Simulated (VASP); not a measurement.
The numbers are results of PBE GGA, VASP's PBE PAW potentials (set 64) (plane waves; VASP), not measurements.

VASP input:

POSCAR:
```
Ca(111) slab
3.9066760
  0.9999998887   0.0000000000   0.0000000000
 -0.4999999444   0.8660252236   0.0000000000
  0.0000000000   0.0000000000   6.2511382783
Ca
3
Direct
  0.3333330000   0.6666670000   0.3733055203
  0.0000000000   0.0000000000   0.5000000000
  0.6666670000   0.3333330000   0.6266944797
```

INCAR:
```
IDIPOL = 3
SYSTEM = Ca(111) slab
LVHAR = .TRUE.
LORBIT = 11   ! lm-projected
LWAVE = .FALSE.
ALGO = Normal   ! blocked Davidson
LASPH = .TRUE.
ENCUT = 400   ! plane-wave cut-off (eV)
PREC = Normal
NELM = 100
NELMIN = 4
GGA = PE   ! PBE
DIPOL = 0.5 0.5 0.5
EDIFF = 1E-6   ! SCF stop (eV)
LREAL = .FALSE.
SIGMA = 0.1
LDIPOL = .TRUE.
LCHARG = .FALSE.
ISMEAR = 1
```

### KPOINTS
```
Automatic mesh
0
Gamma
8 8 1
0 0 0
```

POTCAR, in this order: Ca_sv (PBE.64 set). Program: vasp_std. Read from the step before: WAVECAR.

Output

### OUTCAR
```
 ion  position               nearest neighbor table
   1  0.333  0.667  0.373-
   2  0.000  0.000  0.500-
   3  0.667  0.333  0.627-
  LATTYP: Found a hexagonal cell.
 ALAT       =     3.9066755651
 C/A-ratio  =     6.2511389742
 Subroutine PRICEL returns:
 Original cell was already a primitive cell.
 Subroutine GETGRP returns: Found 12 space group operations
The static configuration has the point symmetry D_3d.
The dynamic configuration has the point symmetry D_3d.
 Subroutine INISYM returns: Found 12 space group operations
 Subroutine IBZKPT returns following result:
 Found     10 irreducible k-points:

 Following reciprocal coordinates:
            Coordinates               Weight
  0.000000  0.000000  0.000000      1.000000
  0.125000 -0.000000  0.000000      6.000000
  0.250000 -0.000000  0.000000      6.000000
  0.375000 -0.000000  0.000000      6.000000
  0.500000 -0.000000  0.000000      3.000000
  0.125000  0.125000  0.000000      6.000000
  0.250000  0.125000  0.000000     12.000000
  0.375000  0.125000  0.000000     12.000000
  0.250000  0.250000  0.000000      6.000000
  0.375000  0.250000  0.000000      6.000000
   k-points           NKPTS =     10   k-points in BZ     NKDIM =     10   number of bands    NBANDS=     19
   number of dos      NEDOS =    301   number of ions     NIONS =      3
   total plane-waves  NPLWV =  48000
   dimension x,y,z NGX =    20 NGY =   20 NGZ =  120
   dimension x,y,z NGXF=    40 NGYF=   40 NGZF=  240
   ions per type =               3
   PREC   = normal    normal or accurate (medium, high low for compatibility)
   ISTART =      1    job   : 0-new  1-cont  2-samecut
   ICHARG =      0    charge: 1-file 2-atom 10-const
   ISPIN  =      1    spin polarized calculation?
   LNONCOLLINEAR =      F non collinear calculations
   LSORBIT =      F    spin-orbit coupling
...
```

### OSZICAR
```
       N       E                     dE             d eps       ncg     rms          rms(c)
DAV:   1    -0.503893187789E+01   -0.50389E+01   -0.72368E-05   459   0.283E-02    0.673E-03
DAV:   2    -0.503892078948E+01    0.11088E-04   -0.58611E-05   462   0.314E-02    0.285E-03
DAV:   3    -0.503892028441E+01    0.50507E-06   -0.43190E-06   426   0.992E-03    0.113E-03
DAV:   4    -0.503892019052E+01    0.93890E-07   -0.10972E-06   399   0.342E-03
   1 F= -.50389202E+01 E0= -.50403375E+01  d E =0.425188E-02
```

**OUTCAR**
```
------------------------ aborting loop because EDIFF is reached ----------------------------------------
  FORCE on cell =-STRESS in cart. coord.  units (eV):
  Direction    XX          YY          ZZ          XY          YZ          ZX
  --------------------------------------------------------------------------------------
  Total        0.1458257      0.1458257     -0.0249728     -0.0000000      0.0000000      0.0000000
  in kB        0.7238240      0.7238239     -0.1239556     -0.0000000      0.0000000      0.0000000
  external PRESSURE =       0.4412308 kB  Pullay stress =       0.0000000 kB
  volume of cell :      322.78
      direct lattice vectors                 reciprocal lattice vectors
     3.906675565  0.000000000  0.000000000     0.255972113  0.147785583  0.000000000
    -1.953337783  3.383279956  0.000000000     0.000000000  0.295571166  0.000000000
     0.000000000  0.000000000 24.421171884     0.000000000  0.000000000  0.040948076
 POSITION                                       TOTAL-FORCE (eV/Angst)
 -----------------------------------------------------------------------------------
     -0.00000      2.25552      9.11656         0.000000     -0.000000     -0.001157
      0.00000      0.00000     12.21059        -0.000000      0.000000      0.000000
      1.95334      1.12776     15.30461        -0.000000      0.000000      0.001157
 -----------------------------------------------------------------------------------
    total drift:                                0.000000      0.000000      0.000000
  FREE ENERGIE OF THE ION-ELECTRON SYSTEM (eV)
  ---------------------------------------------------
  free  energy   TOTEN  =        -5.0389201905 eV

  energy  without entropy=       -5.0431720672  energy(sigma->0) =       -5.04033748

 total charge

# of ion       s       p       d       tot
------------------------------------------
    1        2.095   5.825   0.148   8.068
    2        2.088   5.831   0.166   8.084
    3        2.095   5.825   0.148   8.068
--------------------------------------------------
tot          6.277  17.482   0.462  24.220
```
(Selected blocks of OUTCAR.)

The cell is a thin slab with vacuum, built from Ca (fcc): (111) face.
